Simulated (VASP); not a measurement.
Level of theory: PBEsol GGA, VASP's PBE PAW potentials (set 64) (plane waves; VASP).

VASP input:

### INCAR
```
SYSTEM = InAs
PREC = Accurate
ENCUT = 520
EDIFF = 1E-7
NELM = 100
ALGO = Normal
LREAL = .FALSE.
LASPH = .TRUE.
ISMEAR = -5
GGA = PS
LMAXMIX = 4
LWAVE = .FALSE.
LCHARG = .TRUE.
LORBIT = 11
NEDOS = 601
ISIF = 2
```

**KPOINTS**
```
Regular mesh
0
G
  12 12 12
0 0 0
```

**POSCAR**
```
InAs
1
    0.0000000000     3.0457034167     3.0457034167
    3.0457034167     0.0000000000     3.0457034167
    3.0457034167     3.0457034167     0.0000000000
In As
1 1
Direct
  0.0000000000   0.0000000000   0.0000000000
  0.2500000000   0.2500000000   0.2500000000
```

POTCAR, in this order: In_d As (PBE.64 set). Program: vasp_std.

The run wrote:

### OUTCAR
```
 ion  position               nearest neighbor table
   1  0.000  0.000  0.000-   2 2.64   2 2.64   2 2.64   2 2.64
   2  0.250  0.250  0.250-   1 2.64   1 2.64   1 2.64   1 2.64
  LATTYP: Found a face centered cubic cell.
 ALAT       =     6.0914068334
 Subroutine PRICEL returns:
 Original cell was already a primitive cell.
 Subroutine GETGRP returns: Found 24 space group operations
The static configuration has the point symmetry T_d .
The dynamic configuration has the point symmetry T_d .
 Subroutine INISYM returns: Found 24 space group operations
 Subroutine IBZKPT returns following result:
 Found     72 irreducible k-points:

 Following reciprocal coordinates:
            Coordinates               Weight
  0.000000  0.000000  0.000000      1.000000
  0.083333  0.000000  0.000000      8.000000
  0.166667  0.000000  0.000000      8.000000
  0.250000  0.000000  0.000000      8.000000
  0.333333  0.000000  0.000000      8.000000
  0.416667  0.000000  0.000000      8.000000
  0.500000  0.000000  0.000000      4.000000
  0.083333  0.083333  0.000000      6.000000
  0.166667  0.083333  0.000000     24.000000
  0.250000  0.083333  0.000000     24.000000
  0.333333  0.083333  0.000000     24.000000
  0.416667  0.083333  0.000000     24.000000
  0.500000  0.083333  0.000000     24.000000
 -0.416667  0.083333  0.000000     24.000000
 -0.333333  0.083333  0.000000     24.000000
 -0.250000  0.083333  0.000000     24.000000
 -0.166667  0.083333  0.000000     24.000000
 -0.083333  0.083333  0.000000     12.000000
  0.166667  0.166667  0.000000      6.000000
  0.250000  0.166667  0.000000     24.000000
  0.333333  0.166667  0.000000     24.000000
  0.416667  0.166667  0.000000     24.000000
  0.500000  0.166667  0.000000     24.000000
 -0.416667  0.166667  0.000000     24.000000
...
```

### OSZICAR
```
       N       E                     dE             d eps       ncg     rms          rms(c)
DAV:   1     0.113076591053E+03    0.11308E+03   -0.85605E+03  1877   0.149E+03
DAV:   2    -0.475676515904E+00   -0.11355E+03   -0.11069E+03  1937   0.326E+02
DAV:   3    -0.856112603665E+01   -0.80854E+01   -0.80304E+01  2452   0.910E+01
DAV:   4    -0.877153640572E+01   -0.21041E+00   -0.21027E+00  2118   0.165E+01
DAV:   5    -0.878056291232E+01   -0.90265E-02   -0.90259E-02  2735   0.310E+00    0.431E+00
DAV:   6    -0.852172466242E+01    0.25884E+00   -0.45828E-01  2785   0.136E+01    0.237E+00
DAV:   7    -0.849196606171E+01    0.29759E-01   -0.12833E-01  2604   0.389E+00    0.666E-01
DAV:   8    -0.849032498743E+01    0.16411E-02   -0.12848E-02  2356   0.165E+00    0.207E-01
DAV:   9    -0.849056863312E+01   -0.24365E-03   -0.10744E-03  2339   0.423E-01    0.112E-01
DAV:  10    -0.849061887684E+01   -0.50244E-04   -0.11961E-04  2801   0.146E-01    0.740E-02
DAV:  11    -0.849063510507E+01   -0.16228E-04   -0.59899E-05  2072   0.111E-01    0.520E-02
DAV:  12    -0.849063531398E+01   -0.20891E-06   -0.66773E-06  1997   0.210E-02    0.109E-02
DAV:  13    -0.849063535622E+01   -0.42239E-07   -0.12942E-06  2307   0.690E-03    0.680E-03
DAV:  14    -0.849063535070E+01    0.55188E-08   -0.77190E-08  1459   0.310E-03
   1 F= -.84906354E+01 E0= -.84906354E+01  d E =0.000000E+00
```

File OUTCAR:
```
------------------------ aborting loop because EDIFF is reached ----------------------------------------
  FORCE on cell =-STRESS in cart. coord.  units (eV):
  Direction    XX          YY          ZZ          XY          YZ          ZX
  --------------------------------------------------------------------------------------
  Total       -0.0118133     -0.0118133     -0.0118133      0.0000000      0.0000000      0.0000000
  in kB       -0.3349580     -0.3349580     -0.3349580      0.0000000      0.0000000      0.0000000
  external PRESSURE =      -0.3349580 kB  Pullay stress =       0.0000000 kB
  volume of cell :       56.51
      direct lattice vectors                 reciprocal lattice vectors
     0.000000000  3.045703417  3.045703417    -0.164165689  0.164165689  0.164165689
     3.045703417  0.000000000  3.045703417     0.164165689 -0.164165689  0.164165689
     3.045703417  3.045703417  0.000000000     0.164165689  0.164165689 -0.164165689
  FREE ENERGIE OF THE ION-ELECTRON SYSTEM (eV)
  ---------------------------------------------------
  free  energy   TOTEN  =        -8.4906353507 eV

  energy  without entropy=       -8.4906353507  energy(sigma->0) =       -8.49063535

 total charge

# of ion       s       p       d       tot
------------------------------------------
    1        0.849   0.717   9.886  11.452
    2        1.225   1.546   0.021   2.792
--------------------------------------------------
tot          2.074   2.262   9.907  14.244
```
(Selected blocks of OUTCAR.)

For a metal the tetrahedron method with Blöchl corrections gives inexact stress and forces.

The compound is InAs in the zinc blende structure. It was relaxed first.
